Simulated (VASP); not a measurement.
Computed with PBE GGA, VASP's PBE PAW potentials (set 64) (plane waves; VASP).

VASP input:

**KPOINTS**
```
Automatic mesh
0
Gamma
9 9 3
0 0 0
```

### INCAR
```
SYSTEM = BN
PREC = Accurate
ENCUT = 500
EDIFF = 1E-6
NELM = 100
ALGO = Normal
LREAL = .FALSE.
LASPH = .TRUE.
ISMEAR = 0
SIGMA = 0.05
GGA = PE
LWAVE = .FALSE.
LCHARG = .FALSE.
IBRION = 2
ISIF = 3
NSW = 60
EDIFFG = -0.02
```

### POSCAR
```
BN
1.0
  2.5129516788   0.0000000000   0.0000000000
 -1.2564758394   2.1762802040   0.0000000000
  0.0000000000   0.0000000000   7.7012813407
B N
2 2
Cart
  1.2564770959   0.7254260092   5.7759610055
 -0.0000012565   1.4508541948   1.9253203352
  2.5129516788   0.0000000000   5.7759610055
  0.0000000000   0.0000000000   1.9253203352
```

POTCAR, in this order: B N (PBE.64 set). Program: vasp_std.

Energy and stress use the plane-wave basis of the starting cell. Without a dispersion term in the relaxation, distances and binding between the weakly bound layers, chains or molecules are unreliable, and so is what depends on them.

Question: What does the run give for the energy per atom (σ→0), volume per atom?

Answer: 
The energy per atom (σ→0) is -8.799 eV/atom and the volume per atom is 10.80 Å³/atom. This volume isn't PBE's minimum: the layers bind so weakly that the run met its force threshold with about 0.23 GPa still pushing the cell to expand along c.

File OSZICAR:
```
...
DAV:   1    -0.352266566694E+02   -0.32676E-01   -0.95951E-01   584   0.859E+00    0.846E-01
DAV:   2    -0.352015689799E+02    0.25088E-01   -0.36577E-02   616   0.173E+00    0.346E-01
DAV:   3    -0.351960218803E+02    0.55471E-02   -0.11953E-02   700   0.837E-01    0.131E-01
DAV:   4    -0.351953080588E+02    0.71382E-03   -0.16976E-03   728   0.359E-01    0.490E-02
DAV:   5    -0.351952169624E+02    0.91096E-04   -0.42180E-04   712   0.167E-01    0.276E-02
DAV:   6    -0.351952206650E+02   -0.37026E-05   -0.34580E-05   652   0.616E-02    0.373E-03
DAV:   7    -0.351952213827E+02   -0.71776E-06   -0.17414E-06   552   0.125E-02
   7 F= -.35195221E+02 E0= -.35195221E+02  d E =-.293559E-02
```

The structure comes from a computed database's BN entry (P6_3/mmc, flat layers stacked with N above N, unlike usual hexagonal BN, which has B above N); how it stands against other phases isn't given here. This run relaxes it. Symmetry was kept, so distortions that lower it aren't found. The start is the result of an earlier pass.
